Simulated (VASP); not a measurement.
A convergence study with VASP on MoS2 (atoms displaced from the space group 194 structure): a few settings are varied, all else stays as given below, so the limit is that of these other settings. The cell's lengths are 1 % over those of the tabulated start and one atom is moved, so it is off equilibrium.

```
MoS2
1.0
    1.59580    -2.76401     0.00000
    1.59580     2.76401     0.00000
    0.00000     0.00000    12.42300
Mo S
2 4
Direct
  0.33333   0.66667   0.25000
  0.66667   0.33333   0.75000
  0.33333   0.66667   0.87900
  0.66667   0.33333   0.37900
  0.66667   0.33333   0.12100
  0.35232   0.68565   0.62100
```

The numbers are results of PBE GGA, VASP's PBE PAW potentials (set 64) (plane waves; VASP 6.6.1), not measurements. The last row used: 550 eV cut-off, 7×7×2 Γ-centred mesh, Gaussian smearing of 0.050 eV, potentials Mo_sv S.

| setting | E (eV/atom) | pressure (GPa) | largest force (eV/Å) | electronic steps |
|---|---|---|---|---|
| ALGO = Normal, EDIFF = 1E-2 | -7.2566 | -3.79 | 0.961 | 11 |
| ALGO = Normal, EDIFF = 1E-3 | -7.2566 | -3.75 | 0.965 | 11 |
| ALGO = Normal, EDIFF = 1E-4 | -7.2566 | -3.43 | 0.974 | 13 |
| ALGO = Normal, EDIFF = 1E-5 | -7.2566 | -3.41 | 0.973 | 14 |
| ALGO = Normal, EDIFF = 1E-6 | -7.2566 | -3.42 | 0.972 | 16 |
| ALGO = Normal, EDIFF = 1E-7 | -7.2566 | -3.41 | 0.972 | 17 |
| ALGO = Normal, EDIFF = 1E-8 | -7.2566 | -3.41 | 0.972 | 20 |
| ALGO = Normal, EDIFF = 1E-9 | -7.2566 | -3.41 | 0.972 | 22 |
| ALGO = Fast, EDIFF = 1E-2 | -7.2564 | -4.25 | 0.960 | 10 |
| ALGO = Fast, EDIFF = 1E-3 | -7.2566 | -3.41 | 0.974 | 12 |
| ALGO = Fast, EDIFF = 1E-4 | -7.2566 | -3.36 | 0.969 | 13 |
| ALGO = Fast, EDIFF = 1E-5 | -7.2566 | -3.41 | 0.972 | 15 |
| ALGO = Fast, EDIFF = 1E-6 | -7.2566 | -3.41 | 0.972 | 17 |
| ALGO = Fast, EDIFF = 1E-7 | -7.2566 | -3.41 | 0.972 | 19 |
| ALGO = Fast, EDIFF = 1E-8 | -7.2566 | -3.41 | 0.972 | 21 |
| ALGO = Fast, EDIFF = 1E-9 | -7.2566 | -3.41 | 0.972 | 24 |
| ALGO = All, EDIFF = 1E-3 | -7.2565 | -3.34 | 0.991 | 17 |
| ALGO = All, EDIFF = 1E-4 | -7.2566 | -3.39 | 0.982 | 20 |
| ALGO = All, EDIFF = 1E-5 | -7.2566 | -3.43 | 0.968 | 24 |
| ALGO = All, EDIFF = 1E-6 | -7.2566 | -3.41 | 0.972 | 28 |
| ALGO = All, EDIFF = 1E-7 | -7.2566 | -3.41 | 0.972 | 31 |
| ALGO = All, EDIFF = 1E-8 | -7.2566 | -3.41 | 0.972 | 38 |
| ALGO = All, EDIFF = 1E-9 | -7.2566 | -3.41 | 0.972 | 44 |

Left out are rungs that failed or repeat a setting and relaxations that didn't move; long series are thinned to 24 rows.

The compound is MoS2 in the 2H layered structure. The cell was not relaxed at this level, it is distorted from the ideal structure.
